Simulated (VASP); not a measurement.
Co (relaxed from the diamond structure, space group Fd-3m): computed properties

Method: PBEsol GGA, VASP's PBE PAW potentials (set 64) (plane waves; VASP 6.6.1).

```yaml
space_group: Fd-3m (227)
cell: a = b = c = 4.8212 Å, α = β = γ = 90.00°
volume_per_atom: 14.01 Å³/atom
band gap (over mesh and band path): none (metal, semimetal or under 0.01 eV)
density: 6.99 g/cm³
```

```
CELL_PARAMETERS angstrom
      0.00000     2.41059     2.41059
      2.41059     0.00000     2.41059
      2.41059     2.41059     0.00000
ATOMIC_POSITIONS crystal
  Co 0.75000 0.75000 0.75000
  Co 0.50000 0.50000 0.50000
```

The structure was generated: Co was put into the diamond type (Fd-3m), which need not be its known phase. It was relaxed first. No magnetic moments were set, so the values are for non-magnetic Co; a magnetic state, which wasn't tried, may lie lower and have another volume. Symmetry was kept, so distortions that lower it aren't found.
